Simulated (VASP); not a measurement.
All values below come from LDA (Ceperley-Alder, Perdew-Zunger), VASP's LDA PAW potentials (set 64) (plane waves; VASP).

A VASP calculation is set up with these files.

**KPOINTS**
```
Automatic mesh
0
Gamma
3 3 3
0 0 0
```

POSCAR:
```
Ir
1
  0.0000000000   7.6883644916   7.6883644916
  7.6883644916   0.0000000000   7.6883644916
  7.6883644916   7.6883644916   0.0000000000
Ir
64
direct
  0.0000000000   0.0000000000   0.0000000000
  0.0000000000   0.0000000000   0.2500000000
  0.0000000000   0.0000000000   0.5000000000
  0.0000000000   0.0000000000   0.7500000000
  0.0000000000   0.2500000000   0.0000000000
  0.0000000000   0.2500000000   0.2500000000
  0.0000000000   0.2500000000   0.5000000000
  0.0000000000   0.2500000000   0.7500000000
  0.0000000000   0.5000000000   0.0000000000
  0.0000000000   0.5000000000   0.2500000000
  0.0000000000   0.5000000000   0.5000000000
  0.0000000000   0.5000000000   0.7500000000
  0.0000000000   0.7500000000   0.0000000000
  0.0000000000   0.7500000000   0.2500000000
  0.0000000000   0.7500000000   0.5000000000
  0.0000000000   0.7500000000   0.7500000000
  0.2500000000   0.0000000000   0.0000000000
  0.2500000000   0.0000000000   0.2500000000
  0.2500000000   0.0000000000   0.5000000000
  0.2500000000   0.0000000000   0.7500000000
  0.2500000000   0.2500000000   0.0000000000
  0.2500000000   0.2500000000   0.2500000000
  0.2500000000   0.2500000000   0.5000000000
  0.2500000000   0.2500000000   0.7500000000
  0.2500000000   0.5000000000   0.0000000000
  0.2500000000   0.5000000000   0.2500000000
  0.2500000000   0.5000000000   0.5000000000
  0.2500000000   0.5000000000   0.7500000000
  0.2500000000   0.7500000000   0.0000000000
  0.2500000000   0.7500000000   0.2500000000
  0.2500000000   0.7500000000   0.5000000000
  0.2500000000   0.7500000000   0.7500000000
  0.5000000000   0.0000000000   0.0000000000
  0.5000000000   0.0000000000   0.2500000000
  0.5000000000   0.0000000000   0.5000000000
  0.5000000000   0.0000000000   0.7500000000
  0.5000000000   0.2500000000   0.0000000000
  0.5000000000   0.2500000000   0.2500000000
  0.5000000000   0.2500000000   0.5000000000
  0.5000000000   0.2500000000   0.7500000000
  0.5000000000   0.5000000000   0.0000000000
  0.5000000000   0.5000000000   0.2500000000
  0.5000000000   0.5000000000   0.5000000000
  0.5000000000   0.5000000000   0.7500000000
  0.5000000000   0.7500000000   0.0000000000
  0.5000000000   0.7500000000   0.2500000000
  0.5000000000   0.7500000000   0.5000000000
  0.5000000000   0.7500000000   0.7500000000
  0.7500000000   0.0000000000   0.0000000000
  0.7500000000   0.0000000000   0.2500000000
  0.7500000000   0.0000000000   0.5000000000
  0.7500000000   0.0000000000   0.7500000000
  0.7500000000   0.2500000000   0.0000000000
  0.7500000000   0.2500000000   0.2500000000
  0.7500000000   0.2500000000   0.5000000000
  0.7500000000   0.2500000000   0.7500000000
  0.7500000000   0.5000000000   0.0000000000
  0.7500000000   0.5000000000   0.2500000000
  0.7500000000   0.5000000000   0.5000000000
  0.7500000000   0.5000000000   0.7500000000
  0.7500000000   0.7500000000   0.0000000000
  0.7500000000   0.7500000000   0.2500000000
  0.7500000000   0.7500000000   0.5000000000
  0.7500000000   0.7500000000   0.7500000000
```

### INCAR
```
SYSTEM = Ir
PREC = Accurate
ENCUT = 400
EDIFF = 1E-7
NELM = 100
ALGO = Normal
LREAL = .FALSE.
LASPH = .TRUE.
ISMEAR = 1
SIGMA = 0.1
LMAXMIX = 6
LWAVE = .FALSE.
LCHARG = .FALSE.
IBRION = 6
NFREE = 2
POTIM = 0.015
NSW = 1
ISIF = 2
LPHON_DISPERSION = .TRUE.
```

QPOINTS:
```
k-points along high-symmetry lines
13
Line-mode
Cartesian
  0.000000   0.000000   0.000000 ! GAMMA
  0.000000   0.260133   0.000000 ! X

  0.000000   0.260133   0.000000 ! X
  0.065033   0.260133   0.065033 ! U

  0.195100   0.195100   0.000000 ! K
  0.000000   0.000000   0.000000 ! GAMMA

  0.000000   0.000000   0.000000 ! GAMMA
  0.130067   0.130067   0.130067 ! L

  0.130067   0.130067   0.130067 ! L
  0.130067   0.260133   0.000000 ! W

  0.130067   0.260133   0.000000 ! W
  0.000000   0.260133   0.000000 ! X
```

POTCAR, in this order: Ir (LDA.64 set). Program: vasp_std.

The run wrote:

File OSZICAR:
```
       N       E                     dE             d eps       ncg     rms          rms(c)
DAV:   1     0.603012404565E+04    0.60301E+04   -0.21072E+05  2768   0.137E+03
DAV:   2    -0.189895198757E+03   -0.62200E+04   -0.60417E+04  2760   0.500E+02
DAV:   3    -0.657653752295E+03   -0.46776E+03   -0.41127E+03  3414   0.131E+02
DAV:   4    -0.700084495700E+03   -0.42431E+02   -0.40204E+02  4032   0.357E+01
DAV:   5    -0.701647500502E+03   -0.15630E+01   -0.15191E+01  3824   0.600E+00    0.123E+02
DAV:   6    -0.667910831527E+03    0.33737E+02   -0.70215E+01  3456   0.219E+01    0.486E+01
DAV:   7    -0.662039269987E+03    0.58716E+01   -0.22192E+01  3952   0.112E+01    0.114E+01
DAV:   8    -0.661619165541E+03    0.42010E+00   -0.41816E-01  3736   0.152E+00    0.151E+00
DAV:   9    -0.661589704605E+03    0.29461E-01   -0.86319E-02  3184   0.886E-01    0.245E-01
DAV:  10    -0.661589733987E+03   -0.29382E-04   -0.36444E-03  3830   0.148E-01    0.172E-01
DAV:  11    -0.661589672665E+03    0.61322E-04   -0.21601E-04  3951   0.265E-02    0.792E-03
DAV:  12    -0.661589672916E+03   -0.25144E-06   -0.67520E-06  3662   0.395E-03    0.225E-03
DAV:  13    -0.661589672930E+03   -0.13795E-07   -0.67007E-07  3039   0.183E-03
   1 F= -.66158967E+03 E0= -.66160614E+03  d E =0.493915E-01
 Found     1 degrees of freedom:
       N       E                     dE             d eps       ncg     rms          rms(c)
DAV:   1    -0.661586749628E+03    0.29233E-02   -0.94089E-01  4188   0.135E+00    0.123E-01
DAV:   2    -0.661588016603E+03   -0.12670E-02   -0.13113E-02  5501   0.277E-01    0.153E-01
DAV:   3    -0.661587952979E+03    0.63624E-04   -0.58792E-04  6384   0.810E-02    0.104E-01
DAV:   4    -0.661587914943E+03    0.38035E-04   -0.75093E-05  6440   0.328E-02    0.101E-01
DAV:   5    -0.661587876265E+03    0.38678E-04   -0.21317E-04  6328   0.451E-02    0.704E-02
DAV:   6    -0.661587829388E+03    0.46877E-04   -0.14174E-04  6776   0.495E-02    0.230E-02
DAV:   7    -0.661587826838E+03    0.25506E-05   -0.33746E-05  6584   0.239E-02    0.135E-02
DAV:   8    -0.661587825212E+03    0.16257E-05   -0.56043E-06  6496   0.103E-02    0.626E-03
DAV:   9    -0.661587825074E+03    0.13777E-06   -0.11673E-06  6072   0.455E-03    0.449E-03
DAV:  10    -0.661587824987E+03    0.87253E-07   -0.68710E-07  5231   0.286E-03
   2 F= -.66158782E+03 E0= -.66160428E+03  d E =0.493643E-01
       N       E                     dE             d eps       ncg     rms          rms(c)
DAV:   1    -0.661583792688E+03    0.40324E-02   -0.33480E+00  4140   0.239E+00    0.270E-01
DAV:   2    -0.661588685499E+03   -0.48928E-02   -0.51066E-02  5795   0.559E-01    0.318E-01
DAV:   3    -0.661588310779E+03    0.37472E-03   -0.21906E-03  6392   0.182E-01    0.200E-01
DAV:   4    -0.661588129824E+03    0.18096E-03   -0.42201E-04  6560   0.800E-02    0.191E-01
DAV:   5    -0.661588032745E+03    0.97079E-04   -0.78060E-04  6464   0.944E-02    0.143E-01
DAV:   6    -0.661587849623E+03    0.18312E-03   -0.56824E-04  6712   0.977E-02    0.502E-02
DAV:   7    -0.661587830558E+03    0.19065E-04   -0.13713E-04  6608   0.492E-02    0.241E-02
DAV:   8    -0.661587826671E+03    0.38865E-05   -0.24041E-05  6496   0.201E-02    0.130E-02
DAV:   9    -0.661587825199E+03    0.14723E-05   -0.56002E-06  6718   0.104E-02    0.702E-03
DAV:  10    -0.661587825176E+03    0.23407E-07   -0.22613E-06  6264   0.541E-03    0.439E-03
DAV:  11    -0.661587824968E+03    0.20770E-06   -0.65471E-07  5208   0.383E-03    0.186E-03
DAV:  12    -0.661587824947E+03    0.21086E-07   -0.94790E-08  2314   0.144E-03
   3 F= -.66158782E+03 E0= -.66160428E+03  d E =0.493642E-01
```

**OUTCAR**
```
------------------------ aborting loop because EDIFF is reached ----------------------------------------
  FORCE on cell =-STRESS in cart. coord.  units (eV):
  Direction    XX          YY          ZZ          XY          YZ          ZX
  --------------------------------------------------------------------------------------
  Total      -45.0993524    -45.1054507    -45.1054507      0.0000000      0.0000000     -0.0000000
  in kB      -79.4966814    -79.5074309    -79.5074309      0.0000000      0.0000000     -0.0000000
  external PRESSURE =     -79.5038477 kB  Pullay stress =       0.0000000 kB
  volume of cell :      908.93
      direct lattice vectors                 reciprocal lattice vectors
     0.000000000  7.688364492  7.688364492    -0.065033337  0.065033337  0.065033337
     7.688364492  0.000000000  7.688364492     0.065033337 -0.065033337  0.065033337
     7.688364492  7.688364492  0.000000000     0.065033337  0.065033337 -0.065033337
 POSITION                                       TOTAL-FORCE (eV/Angst)
 -----------------------------------------------------------------------------------
     -0.01500      0.00000      0.00000         0.246447     -0.000000      0.000000
      1.92209      1.92209      0.00000        -0.023122     -0.022898      0.000000
      3.84418      3.84418      0.00000        -0.005241     -0.005064      0.000000
      5.76627      5.76627      0.00000        -0.024676     -0.024736      0.000000
      1.92209      0.00000      1.92209        -0.023122     -0.000000     -0.022898
      3.84418      1.92209      1.92209        -0.002135     -0.001563     -0.001563
      5.76627      3.84418      1.92209        -0.001063     -0.001612      0.000707
      7.68836      5.76627      1.92209         0.001691      0.000256     -0.000256
      3.84418      0.00000      3.84418        -0.005241     -0.000000     -0.005064
      5.76627      1.92209      3.84418        -0.001063      0.000707     -0.001612
      7.68836      3.84418      3.84418         0.000023     -0.000000      0.000000
      9.61046      5.76627      3.84418        -0.000975      0.000703     -0.001639
      5.76627      0.00000      5.76627        -0.024676     -0.000000     -0.024736
      7.68836      1.92209      5.76627         0.001691     -0.000256      0.000256
      9.61046      3.84418      5.76627        -0.000975     -0.001639      0.000703
     11.53255      5.76627      5.76627        -0.002124     -0.001684     -0.001684
      0.00000      1.92209      1.92209         0.001691     -0.000256     -0.000256
      1.92209      3.84418      1.92209        -0.000975     -0.001639     -0.000703
      3.84418      5.76627      1.92209        -0.002124     -0.001684      0.001684
      5.76627      7.68836      1.92209        -0.024676     -0.000000      0.024736
      1.92209      1.92209      3.84418        -0.000975     -0.000703     -0.001639
      3.84418      3.84418      3.84418        -0.001962     -0.000000      0.000000
      5.76627      5.76627      3.84418        -0.001063     -0.000707      0.001612
      7.68836      7.68836      3.84418         0.004312     -0.000000     -0.000011
      3.84418      1.92209      5.76627        -0.002124      0.001684     -0.001684
      5.76627      3.84418      5.76627        -0.001063      0.001612     -0.000707
      7.68836      5.76627      5.76627         0.000481     -0.000041     -0.000041
      9.61046      7.68836      5.76627         0.000163     -0.000000     -0.001315
      5.76627      1.92209      7.68836        -0.024676      0.024736      0.000000
      7.68836      3.84418      7.68836         0.004312     -0.000011      0.000000
      9.61046      5.76627      7.68836         0.000163     -0.001315      0.000000
     11.53255      7.68836      7.68836        -0.011675     -0.000000      0.000000
      0.00000      3.84418      3.84418         0.000023     -0.000000      0.000000
      1.92209      5.76627      3.84418        -0.000975      0.000703      0.001639
      3.84418      7.68836      3.84418        -0.005241     -0.000000      0.005064
      5.76627      9.61046      3.84418        -0.001063      0.000707      0.001612
      1.92209      3.84418      5.76627        -0.000975      0.001639      0.000703
      3.84418      5.76627      5.76627        -0.002135      0.001563      0.001563
      5.76627      7.68836      5.76627         0.000138     -0.000000      0.001252
      7.68836      9.61046      5.76627         0.000481      0.000041     -0.000041
      3.84418      3.84418      7.68836        -0.005241      0.005064      0.000000
      5.76627      5.76627      7.68836         0.000138      0.001252      0.000000
      7.68836      7.68836      7.68836        -0.001069     -0.000000      0.000000
      9.61046      9.61046      7.68836         0.000163      0.001315      0.000000
      5.76627      3.84418      9.61046        -0.001063      0.001612      0.000707
      7.68836      5.76627      9.61046         0.000481     -0.000041      0.000041
      9.61046      7.68836      9.61046         0.000163     -0.000000      0.001315
     11.53255      9.61046      9.61046        -0.002124      0.001684      0.001684
      0.00000      5.76627      5.76627         0.001691      0.000256      0.000256
      1.92209      7.68836      5.76627        -0.023122     -0.000000      0.022898
      3.84418      9.61046      5.76627        -0.002135     -0.001563      0.001563
      5.76627     11.53255      5.76627        -0.001063     -0.001612     -0.000707
      1.92209      5.76627      7.68836        -0.023122      0.022898      0.000000
      3.84418      7.68836      7.68836        -0.011468     -0.000000      0.000000
      5.76627      9.61046      7.68836         0.000138     -0.001252      0.000000
      7.68836     11.53255      7.68836         0.004312      0.000011      0.000000
      3.84418      5.76627      9.61046        -0.002135      0.001563     -0.001563
      5.76627      7.68836      9.61046         0.000138     -0.000000     -0.001252
      7.68836      9.61046      9.61046         0.000481      0.000041      0.000041
      9.61046     11.53255      9.61046        -0.000975      0.001639     -0.000703
      5.76627      5.76627     11.53255        -0.001063     -0.000707     -0.001612
      7.68836      7.68836     11.53255         0.004312     -0.000000      0.000011
      9.61046      9.61046     11.53255        -0.000975     -0.000703      0.001639
     11.53255     11.53255     11.53255        -0.001962     -0.000000     -0.000000
 -----------------------------------------------------------------------------------
    total drift:                               -0.000024     -0.000000     -0.000000
  FREE ENERGIE OF THE ION-ELECTRON SYSTEM (eV)
  ---------------------------------------------------
  free  energy   TOTEN  =      -661.5878249469 eV

  energy  without entropy=     -661.6371891721  energy(sigma->0) =     -661.60427969
```
(Selected blocks of OUTCAR.)

The cell is a supercell, built from Ir (fcc) and held at a volume above LDA's equilibrium, hence the negative pressure.
